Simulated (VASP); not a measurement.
Input of a VASP 6.6.1 run:

The input INCAR:

```
SYSTEM = SiCCl2
PREC     = Accurate       ! precision mode
ENCUT    = 520            ! plane-wave cutoff, eV
EDIFF    = 1E-6           ! SCF threshold, eV
ISMEAR   = 0              ! smearing method
SIGMA    = 0.1            ! smearing width, eV
LREAL    = .FALSE.        ! projectors in reciprocal space
LASPH    = .TRUE.         ! aspherical terms in the spheres
NELM     = 60             ! most SCF steps
ALGO     = Normal         ! electronic algorithm
ISIF     = 2              ! what is computed and relaxed
LWAVE    = .FALSE.        ! write WAVECAR
LCHARG   = .TRUE.         ! write CHGCAR
LDIPOL   = .TRUE.       
IDIPOL   = 3            
DIPOL    = 0.5 0.5 0.497
GGA      = PE             ! functional
IVDW     = 12             ! dispersion correction
LELF     = .TRUE.         ! ELF
LVHAR    = .TRUE.       
LVACPOTAV= .TRUE.       
NBANDS   = 19             ! bands
```

File KPOINTS:

```
Automatic mesh
0
G
  9 9 1
  0 0 0
```

The input POSCAR:

```
SiCCl2
1.0
    3.2496469718      0.0000000000      0.0000000000
   -1.6248234859      2.8142768309      0.0000000000
    0.0000000000      0.0000000000     32.0000000000
C Si Cl
1 1 2
Direct
    0.3333333333      0.6666666667      0.5074592114
    0.6666666667      0.3333333333      0.4903540466
    0.3333333333      0.6666666667      0.5646792309
    0.6666666667      0.3333333333      0.4265700111
```

Potentials or basis: VASP PAW PBE potentials, release 64 (C, Si, Cl).

Run with:

```bash
$ cat potpaw_PBE.64/C/POTCAR potpaw_PBE.64/Si/POTCAR potpaw_PBE.64/Cl/POTCAR > POTCAR
$ mpirun -np 1 vasp_std > vasp.out
```

Problem. What does it give for the band gap on the k mesh?

Solution. 2.26 eV, direct.

Problem. Estimate the largest force.

Solution. 0.085 eV/Å.

Problem. What does it give for the dispersion energy per atom?

Solution. -0.189 eV.

Forces in eV/Å, atoms in the order of the input:
```
C    0.000  0.000  0.085
Si   0.000  0.000 -0.061
Cl   0.000  0.000 -0.076
Cl   0.000  0.000  0.051
```

Expect the measured gap to be larger: semilocal functionals such as PBE lack the derivative discontinuity.

The PBE+D3(BJ) single point behind this (4 atoms in its input) needed 68 s on one MPI rank of Intel Xeon Platinum 8488C (Sapphire Rapids). The host was shared with other jobs, which can slow a run.
